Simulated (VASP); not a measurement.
# NiGe with PBE + D3(BJ) + U: from relaxation to properties, part 5 of 8

Wanted: the relaxed cell of NiGe and its properties. The start is a cell from a database of measured crystal structures.

VASP 6.6.1; PBE with D3(BJ), DFT+U (Ni d 4 eV), spin-polarised from a ferromagnetic start; plane waves and PAW (Ni, Ge_d).

Still holding for the runs below: The k-mesh is coarse for a metal. A U on the itinerant d states of such a compound is hard to justify; it moves the bands at the Fermi level.

So far. Step 3 (Second relaxation): It ends with a largest force of 0.005 eV/Å and a pressure of 0.08 GPa. The volume moved by only 0.10 %, so the volume is settled. Step 4 (Single point with fields (PBE + D3(BJ) + U)): In this run the pressure is 0.07 GPa, small enough to go on. The relaxed cell has a, b, c = 5.368, 3.328, 5.729 Å (conventional setting).

### 5. Band structure (PBE + D3(BJ) + U)

Levels along the symmetry lines show where the bands peak and cross; KPOINTS_OPT computes them in the converged potential.

INCAR reads:

```
SYSTEM = NiGe
PREC = Accurate
ENCUT = 410
EDIFF = 1E-06
NELM = 100
ISMEAR = 0
SIGMA = 0.05
LREAL = .FALSE.
ALGO = Normal
GGA = PE
IVDW = 12
NBANDS = 78
ISPIN = 2
MAGMOM = 1 1 1 1 0 0 0 0
LDAU = .TRUE.
LDAUTYPE = 2
LDAUL = 2 -1
LDAUU = 4 0
LDAUJ = 0 0
LDAUPRINT = 1
LASPH = .TRUE.
LMAXMIX = 4
LORBIT = 11
LWAVE = .FALSE.
LCHARG = .FALSE.
KPAR = 4
```

POSCAR reads:

```
NiGe
1.0
    5.3681246314      0.0000000000      0.0000000000
    0.0000000000      3.3277517421      0.0000000000
    0.0000000000      0.0000000000      5.7288074857
Ni Ge
4 4
Direct
    0.9932185130      0.7500000000      0.1891196758
    0.0067814870      0.2500000000      0.8108803242
    0.5067814870      0.2500000000      0.6891196758
    0.4932185130      0.7500000000      0.3108803242
    0.8100223099      0.7500000000      0.5840358906
    0.1899776901      0.2500000000      0.4159641094
    0.6899776901      0.2500000000      0.0840358906
    0.3100223099      0.7500000000      0.9159641094
```

KPOINTS reads:

```
Automatic mesh
0
Gamma
4 6 4
0 0 0
```

KPOINTS_OPT reads:

```
Line mode
12
Line-mode
Reciprocal
  0.00000000   0.00000000   0.00000000 GAMMA
  0.00000000  -0.50000000   0.00000000 X

  0.00000000  -0.50000000   0.00000000 X
 -0.50000000  -0.50000000   0.00000000 S

 -0.50000000  -0.50000000   0.00000000 S
 -0.50000000   0.00000000   0.00000000 Y

 -0.50000000   0.00000000   0.00000000 Y
  0.00000000   0.00000000   0.00000000 GAMMA

  0.00000000   0.00000000   0.00000000 GAMMA
  0.00000000   0.00000000  -0.50000000 Z

  0.00000000   0.00000000  -0.50000000 Z
  0.00000000  -0.50000000  -0.50000000 U

  0.00000000  -0.50000000  -0.50000000 U
 -0.50000000  -0.50000000  -0.50000000 R

 -0.50000000  -0.50000000  -0.50000000 R
 -0.50000000   0.00000000  -0.50000000 T

 -0.50000000   0.00000000  -0.50000000 T
  0.00000000   0.00000000  -0.50000000 Z

 -0.50000000   0.00000000   0.00000000 Y
 -0.50000000   0.00000000  -0.50000000 T

  0.00000000  -0.50000000  -0.50000000 U
  0.00000000  -0.50000000   0.00000000 X

 -0.50000000  -0.50000000   0.00000000 S
 -0.50000000  -0.50000000  -0.50000000 R
```

PAW data sets: Ni and Ge_d (PBE family, release 64).

The run is started by

```sh
$ mpirun -np 4 vasp_std
```

Output:

```text
[... set-up lines as in an earlier step ...]
 entering main loop
       N       E                     dE             d eps       ncg     rms          rms(c)
DAV:   1     0.915313480177E+03    0.91531E+03   -0.29943E+04 14534   0.290E+03
DAV:   2     0.160708703459E+03   -0.75460E+03   -0.67987E+03 11232   0.689E+02
DAV:   3    -0.214736143187E+02   -0.18218E+03   -0.17371E+03 11448   0.192E+02
DAV:   4    -0.338334936799E+02   -0.12360E+02   -0.12253E+02 12574   0.582E+01
DAV:   5    -0.340866190618E+02   -0.25313E+00   -0.25301E+00 12588   0.942E+00    0.195E+01
DAV:   6    -0.367873831201E+02   -0.27008E+01   -0.15836E+01 15388   0.450E+01    0.175E+01
DAV:   7    -0.326998798813E+02    0.40875E+01   -0.73470E+00 13000   0.325E+01    0.474E+00
DAV:   8    -0.327074834661E+02   -0.76036E-02   -0.54413E-01 14468   0.470E+00    0.257E+00
DAV:   9    -0.327069729411E+02    0.51053E-03   -0.13627E-01 12560   0.294E+00    0.109E+00
DAV:  10    -0.327077818847E+02   -0.80894E-03   -0.13373E-02 15372   0.115E+00    0.364E-01
DAV:  11    -0.327093941107E+02   -0.16122E-02   -0.79609E-03 11960   0.453E-01    0.143E-01
DAV:  12    -0.327097527425E+02   -0.35863E-03   -0.59340E-04 13756   0.148E-01    0.698E-02
DAV:  13    -0.327098085013E+02   -0.55759E-04   -0.21714E-04 12360   0.820E-02    0.290E-02
DAV:  14    -0.327098155646E+02   -0.70633E-05   -0.25630E-05 11282   0.241E-02    0.102E-02
DAV:  15    -0.327098173122E+02   -0.17476E-05   -0.34296E-06  9352   0.103E-02    0.449E-03
DAV:  16    -0.327098178982E+02   -0.58599E-06   -0.73290E-07  6794   0.549E-03
   1 F= -.36385570E+02 E0= -.36385558E+02  d E =-.222153E-04  mag=    -0.0000
 Start KPOINTS_OPT (optional k-point list driver)
k-point batch [1-36\144]
       N       E                     dE             ncg
DAV:   1     0.220122143541E+05   -0.56420E+05    14508
DAV:   2    -0.483540999688E+04   -0.26848E+05    11232
DAV:   3    -0.111914070494E+05   -0.63560E+04    11570
DAV:   4    -0.116133615175E+05   -0.42195E+03    12520
DAV:   5    -0.116221777821E+05   -0.88163E+01    12872
DAV:   6    -0.116224903133E+05   -0.31253E+00    16250
DAV:   7    -0.116224944119E+05   -0.40986E-02    13678
DAV:   8    -0.116224945121E+05   -0.10020E-03    16252
DAV:   9    -0.116224945130E+05   -0.94144E-06     8204
[...]
k-point batch [109-144\144]
       N       E                     dE             ncg
DAV:   1     0.220403583297E+05   -0.69298E+05    14462
DAV:   2    -0.480972523638E+04   -0.26850E+05    11232
DAV:   3    -0.111802813554E+05   -0.63706E+04    11546
DAV:   4    -0.116005466480E+05   -0.42027E+03    12628
DAV:   5    -0.116092047599E+05   -0.86581E+01    13014
DAV:   6    -0.116095122115E+05   -0.30745E+00    16522
DAV:   7    -0.116095154541E+05   -0.32427E-02    13580
DAV:   8    -0.116095155512E+05   -0.97067E-04    16396
DAV:   9    -0.116095155521E+05   -0.88328E-06     8112
```

It took 11 min on 4 MPI ranks of AMD EPYC 7571, shared host; peak memory 2.4 GiB.

From OUTCAR (step 5):

```text
   k-points           NKPTS =     36   k-points in BZ     NKDIM =     36   number of bands    NBANDS=     78

   NELECT =      96.0000    total number of electrons

atom =   1  type =  1  l = 2

 onsite density matrix

spin component  1

  0.8576 -0.0380  0.0000 -0.0000 -0.0000
 -0.0380  0.8437 -0.0000  0.0000  0.0000
  0.0000 -0.0000  0.8892  0.0234  0.0101
 -0.0000  0.0000  0.0234  0.8671  0.0190
 -0.0000  0.0000  0.0101  0.0190  0.8994

spin component  2

  0.8576 -0.0379  0.0000 -0.0000 -0.0000
 -0.0379  0.8437 -0.0000  0.0000  0.0000
  0.0000 -0.0000  0.8892  0.0234  0.0101
 -0.0000  0.0000  0.0234  0.8671  0.0190
 -0.0000  0.0000  0.0101  0.0190  0.8994

 occupancies and eigenvectors

  o =  0.8121  v =  0.6402  0.7682 -0.0000  0.0000  0.0000  0.0000  0.0000  0.0000  0.0000  0.0000      0.0000  0.0000  0.0000  0.0000  0.0000  0.0000  0.0000  0.0000  0.0000  0.0000
  o =  0.8121  v =  0.0000  0.0000  0.0000  0.0000  0.0000  0.6402  0.7682 -0.0000  0.0000  0.0000      0.0000  0.0000  0.0000  0.0000  0.0000  0.0000  0.0000  0.0000  0.0000  0.0000
  o =  0.8496  v =  0.0000  0.0000  0.0000  0.0000  0.0000  0.0000  0.0000 -0.4498  0.8611 -0.2368      0.0000  0.0000  0.0000  0.0000  0.0000  0.0000  0.0000  0.0000  0.0000  0.0000
  o =  0.8496  v =  0.0000  0.0000 -0.4498  0.8612 -0.2368  0.0000  0.0000  0.0000  0.0000  0.0000      0.0000  0.0000  0.0000  0.0000  0.0000  0.0000  0.0000  0.0000  0.0000  0.0000
  o =  0.8848  v =  0.0000  0.0000  0.0000  0.0000  0.0000  0.0000  0.0000  0.6945  0.1705 -0.6990      0.0000  0.0000  0.0000  0.0000  0.0000  0.0000  0.0000  0.0000  0.0000  0.0000
  o =  0.8848  v =  0.0000  0.0000  0.6945  0.1706 -0.6989  0.0000  0.0000  0.0000  0.0000  0.0000      0.0000  0.0000  0.0000  0.0000  0.0000  0.0000  0.0000  0.0000  0.0000  0.0000
  o =  0.8893  v =  0.0000  0.0000  0.0000  0.0000  0.0000 -0.7682  0.6402 -0.0000  0.0000  0.0000      0.0000  0.0000  0.0000  0.0000  0.0000  0.0000  0.0000  0.0000  0.0000  0.0000
  o =  0.8893  v = -0.7682  0.6402 -0.0000  0.0000  0.0000  0.0000  0.0000  0.0000  0.0000  0.0000      0.0000  0.0000  0.0000  0.0000  0.0000  0.0000  0.0000  0.0000  0.0000  0.0000
  o =  0.9213  v =  0.0000 -0.0000  0.5615  0.4788  0.6748  0.0000  0.0000  0.0000  0.0000  0.0000      0.0000  0.0000  0.0000  0.0000  0.0000  0.0000  0.0000  0.0000  0.0000  0.0000
  o =  0.9213  v =  0.0000  0.0000  0.0000  0.0000  0.0000  0.0000 -0.0000  0.5615  0.4789  0.6748      0.0000  0.0000  0.0000  0.0000  0.0000  0.0000  0.0000  0.0000  0.0000  0.0000

atom =   2  type =  1  l = 2

 onsite density matrix

spin component  1

  0.8576 -0.0380 -0.0000 -0.0000  0.0000
 -0.0380  0.8437 -0.0000 -0.0000  0.0000
 -0.0000 -0.0000  0.8892  0.0234  0.0101
 -0.0000 -0.0000  0.0234  0.8671  0.0190
  0.0000  0.0000  0.0101  0.0190  0.8994

spin component  2

  0.8576 -0.0379 -0.0000 -0.0000  0.0000
 -0.0379  0.8437 -0.0000 -0.0000  0.0000
 -0.0000 -0.0000  0.8892  0.0234  0.0101
 -0.0000 -0.0000  0.0234  0.8671  0.0190
  0.0000  0.0000  0.0101  0.0190  0.8994

 occupancies and eigenvectors

  o =  0.8121  v =  0.6402  0.7682  0.0000  0.0000 -0.0000  0.0000  0.0000  0.0000  0.0000  0.0000      0.0000  0.0000  0.0000  0.0000  0.0000  0.0000  0.0000  0.0000  0.0000  0.0000
  o =  0.8121  v =  0.0000  0.0000  0.0000  0.0000  0.0000  0.6402  0.7682  0.0000  0.0000 -0.0000      0.0000  0.0000  0.0000  0.0000  0.0000  0.0000  0.0000  0.0000  0.0000  0.0000
  o =  0.8496  v =  0.0000  0.0000  0.0000  0.0000  0.0000  0.0000  0.0000 -0.4498  0.8611 -0.2368      0.0000  0.0000  0.0000  0.0000  0.0000  0.0000  0.0000  0.0000  0.0000  0.0000
  o =  0.8496  v =  0.0000  0.0000 -0.4498  0.8612 -0.2368  0.0000  0.0000  0.0000  0.0000  0.0000      0.0000  0.0000  0.0000  0.0000  0.0000  0.0000  0.0000  0.0000  0.0000  0.0000
  o =  0.8848  v =  0.0000  0.0000  0.0000  0.0000  0.0000  0.0000  0.0000 -0.6945 -0.1705  0.6990      0.0000  0.0000  0.0000  0.0000  0.0000  0.0000  0.0000  0.0000  0.0000  0.0000
[...]
o =  0.8121  v = -0.6402  0.7682 -0.0000  0.0000  0.0000  0.0000  0.0000  0.0000  0.0000  0.0000      0.0000  0.0000  0.0000  0.0000  0.0000  0.0000  0.0000  0.0000  0.0000  0.0000
  o =  0.8121  v =  0.0000  0.0000  0.0000  0.0000  0.0000 -0.6402  0.7682 -0.0000  0.0000  0.0000      0.0000  0.0000  0.0000  0.0000  0.0000  0.0000  0.0000  0.0000  0.0000  0.0000
  o =  0.8496  v =  0.0000  0.0000  0.0000  0.0000  0.0000  0.0000 -0.0000  0.4498  0.8611  0.2368      0.0000  0.0000  0.0000  0.0000  0.0000  0.0000  0.0000  0.0000  0.0000  0.0000
  o =  0.8496  v =  0.0000 -0.0000  0.4498  0.8612  0.2368  0.0000  0.0000  0.0000  0.0000  0.0000      0.0000  0.0000  0.0000  0.0000  0.0000  0.0000  0.0000  0.0000  0.0000  0.0000
  o =  0.8848  v =  0.0000  0.0000  0.0000  0.0000  0.0000  0.0000 -0.0000 -0.6945  0.1705  0.6990      0.0000  0.0000  0.0000  0.0000  0.0000  0.0000  0.0000  0.0000  0.0000  0.0000
  o =  0.8848  v =  0.0000 -0.0000 -0.6945  0.1706  0.6989  0.0000  0.0000  0.0000  0.0000  0.0000      0.0000  0.0000  0.0000  0.0000  0.0000  0.0000  0.0000  0.0000  0.0000  0.0000
  o =  0.8893  v =  0.0000  0.0000  0.0000  0.0000  0.0000 -0.7682 -0.6402  0.0000 -0.0000 -0.0000      0.0000  0.0000  0.0000  0.0000  0.0000  0.0000  0.0000  0.0000  0.0000  0.0000
  o =  0.8893  v = -0.7682 -0.6402  0.0000 -0.0000 -0.0000  0.0000  0.0000  0.0000  0.0000  0.0000      0.0000  0.0000  0.0000  0.0000  0.0000  0.0000  0.0000  0.0000  0.0000  0.0000
  o =  0.9213  v =  0.0000  0.0000 -0.5615  0.4788 -0.6748  0.0000  0.0000  0.0000  0.0000  0.0000      0.0000  0.0000  0.0000  0.0000  0.0000  0.0000  0.0000  0.0000  0.0000  0.0000
  o =  0.9213  v =  0.0000  0.0000  0.0000  0.0000  0.0000  0.0000  0.0000 -0.5615  0.4789 -0.6748      0.0000  0.0000  0.0000  0.0000  0.0000  0.0000  0.0000  0.0000  0.0000  0.0000

 E-fermi :   9.3252

 spin component 1
 k-point     1 :       0.0000    0.0000    0.0000
  band No.  band energies     occupation
    ...
     44       7.1307      1.00000
     45       7.2484      1.00000
     46       7.8285      1.00000
     47       8.0088      1.00000
     48       9.0440      1.00000
     49       9.8182      0.00000
     50       9.9777      0.00000
     51      13.7881      0.00000
     52      14.0453      0.00000
     53      14.1612      0.00000
    ...

 k-point     5 :       0.2500    0.1667    0.0000
  band No.  band energies     occupation
    ...
     44       7.2916      1.00000
     45       7.4738      1.00000
     46       7.7753      1.00000
     47       8.1941      1.00000
     48       8.3903      1.00000
     49      10.3501      0.00000
     50      11.2362      0.00000
     51      11.7822      0.00000
     52      12.1151      0.00000
     53      12.3887      0.00000
    ...

 Edisp (eV)   -3.67575

  Total       0.06840     0.02037     0.06594     0.00000     0.00000     0.00000
  in kB       1.07084     0.31889     1.03234     0.00000     0.00000     0.00000
  external pressure =        0.81 kB  Pullay stress =        0.00 kB

 POSITION                                       TOTAL-FORCE (eV/Angst)
 -----------------------------------------------------------------------------------
      5.33172      2.49581      1.08343        -0.000635     -0.000000     -0.002808
      0.03640      0.83194      4.64538         0.000635     -0.000000      0.002808
      2.72047      0.83194      3.94783         0.000635     -0.000000     -0.002808
      2.64766      2.49581      1.78097        -0.000635     -0.000000      0.002808
      4.34830      2.49581      3.34583         0.001452      0.000000     -0.005218
      1.01982      0.83194      2.38298        -0.001452     -0.000000      0.005218
      3.70389      0.83194      0.48143        -0.001452      0.000000     -0.005218
      1.66424      2.49581      5.24738         0.001452     -0.000000      0.005218
 -----------------------------------------------------------------------------------
    total drift:                                0.000000     -0.000000      0.000000

  FREE ENERGIE OF THE ION-ELECTRON SYSTEM (eV)
  ---------------------------------------------------
  free  energy   TOTEN  =       -36.3855695479 eV

  energy  without entropy=      -36.3855473325  energy(sigma->0) =      -36.38555844

 magnetization (x)
# of ion       s       p       d       tot
------------------------------------------
    1        0.000   0.000  -0.000   0.000
    2        0.000   0.000  -0.000   0.000
    3        0.000   0.000  -0.000   0.000
    4        0.000   0.000  -0.000   0.000
    5        0.000   0.000   0.000   0.000
    6        0.000   0.000   0.000   0.000
    7        0.000   0.000   0.000   0.000
    8        0.000   0.000   0.000   0.000
--------------------------------------------------
tot          0.000   0.000  -0.000   0.000

[... 15 parts as in an earlier step ...]

[... 6 further parts left out ...]
```

Spin-orbit coupling is off here; it would split degenerate levels.

This step gave:

| Quantity | Value |
| --- | --- |
| bands | 78 |
| pressure | 0.08074 GPa |

Both spin channels agree. Electronic bands along the path, in eV, zero at the Fermi level; # counts the bands kept:

| point | #24 | #25 | #26 | #27 | #28 | #29 | #30 | #31 |
| --- | --- | --- | --- | --- | --- | --- | --- | --- |
| Γ | -2.08 | -1.50 | -1.32 | -0.28 | 0.49 | 0.65 | 4.46 | 4.72 |
| 0.45 of the way | -1.95 | -1.39 | -0.96 | -0.91 | 0.59 | 0.99 | 1.07 | 1.67 |
| X | -2.09 | -2.09 | -1.39 | -1.39 | -0.86 | -0.86 | 2.07 | 2.07 |
| 0.45 of the way | -1.92 | -1.92 | -1.61 | -1.61 | -0.23 | -0.23 | 1.01 | 1.01 |
| S | -1.76 | -1.76 | -1.76 | -1.76 | 0.30 | 0.30 | 0.30 | 0.30 |
| 0.45 of the way | -1.62 | -1.62 | -1.16 | -1.16 | 1.09 | 1.09 | 1.68 | 1.68 |
| Y | -2.14 | -2.14 | 0.53 | 0.53 | 1.97 | 1.97 | 3.47 | 3.47 |
| 0.45 of the way | -2.13 | -1.89 | -1.00 | 0.55 | 1.47 | 2.36 | 3.38 | 3.58 |
| Γ | -2.08 | -1.50 | -1.32 | -0.28 | 0.49 | 0.65 | 4.46 | 4.72 |
| 0.45 of the way | -1.74 | -1.69 | -1.35 | 0.24 | 1.03 | 1.14 | 3.28 | 3.63 |
| Z | -1.72 | -1.72 | -0.43 | -0.43 | 1.62 | 1.62 | 2.82 | 2.82 |
| 0.45 of the way | -1.65 | -1.65 | -0.90 | -0.90 | 0.25 | 0.25 | 2.70 | 2.70 |
| U | -2.06 | -2.06 | -1.94 | -1.94 | 0.24 | 0.24 | 0.66 | 0.66 |
| 0.45 of the way | -2.16 | -2.16 | -2.05 | -2.05 | 1.18 | 1.18 | 1.37 | 1.37 |
| R | -2.07 | -2.07 | -2.07 | -2.07 | 2.66 | 2.66 | 2.66 | 2.66 |
| 0.55 of the way | -0.79 | -0.79 | 0.07 | 0.07 | 0.44 | 0.44 | 1.18 | 1.18 |
| T | -1.06 | -1.06 | 0.44 | 0.44 | 2.54 | 2.54 | 2.68 | 2.68 |
| 0.45 of the way | -1.16 | -1.16 | -0.36 | -0.36 | 2.15 | 2.15 | 2.32 | 2.32 |
| Z | -1.72 | -1.72 | -0.43 | -0.43 | 1.62 | 1.62 | 2.82 | 2.82 |
| jump to Y | -2.14 | -2.14 | 0.53 | 0.53 | 1.97 | 1.97 | 3.47 | 3.47 |
| 0.55 of the way | -1.79 | -1.79 | 0.64 | 0.64 | 2.38 | 2.38 | 2.63 | 2.63 |
| T | -1.06 | -1.06 | 0.44 | 0.44 | 2.54 | 2.54 | 2.68 | 2.68 |
| jump to U | -2.06 | -2.06 | -1.94 | -1.94 | 0.24 | 0.24 | 0.66 | 0.66 |
| 0.55 of the way | -2.06 | -2.06 | -1.64 | -1.64 | -0.50 | -0.50 | 1.19 | 1.19 |
| X | -2.09 | -2.09 | -1.39 | -1.39 | -0.86 | -0.86 | 2.07 | 2.07 |
| jump to S | -1.76 | -1.76 | -1.76 | -1.76 | 0.30 | 0.30 | 0.30 | 0.30 |

Of the projections kept (Ni, Ge), the largest for each band there; the rest of the weight can lie on other orbitals:

| point | #24 | #25 | #26 | #27 | #28 | #29 | #30 | #31 |
| --- | --- | --- | --- | --- | --- | --- | --- | --- |
| Γ | Ni 0.76 | Ni 0.93 | Ni 0.82 | Ge 0.66 | Ni 0.74 | Ni 0.72 | Ge 0.69 | Ge 0.69 |
| X | Ni 0.81 | Ni 0.81 | Ni 0.73 | Ni 0.73 | Ni 0.90 | Ni 0.90 | Ni 0.52 | Ni 0.52 |
| S | Ni 0.88 | Ni 0.88 | Ni 0.88 | Ni 0.88 | Ni 0.76 | Ni 0.76 | Ni 0.76 | Ni 0.76 |
| Y | Ni 0.99 | Ni 0.99 | Ni 0.60 | Ni 0.60 | Ge 0.54 | Ge 0.54 | Ge 0.62 | Ge 0.62 |
| Γ | Ni 0.76 | Ni 0.93 | Ni 0.82 | Ge 0.66 | Ni 0.74 | Ni 0.72 | Ge 0.69 | Ge 0.69 |
| Z | Ni 0.83 | Ni 0.83 | Ni 0.73 | Ni 0.73 | Ge 0.55 | Ge 0.55 | Ge 0.58 | Ge 0.58 |

There is no gap at this level.

[end of part 5 of 8]

[Lines on the potential files, build, host, timing and source positions are cut from VASP's logs without a mark.]

[Logs are printed without paths, hosts, clocks, repeated set-up lines and the standing remarks that a program may print on its own settings, such as how far it seeks lower states.]

[Hosts, paths, dates, database ids (printed as entryN), source tags and the programs' standing remarks are cut or masked in the printed files.]

[A measured line is paired with the nearest computed mode of its activity, which favours agreement.]

[In band tables of VASP the shares of atoms and orbitals are scaled to a sum of 1 inside the atoms' spheres.]
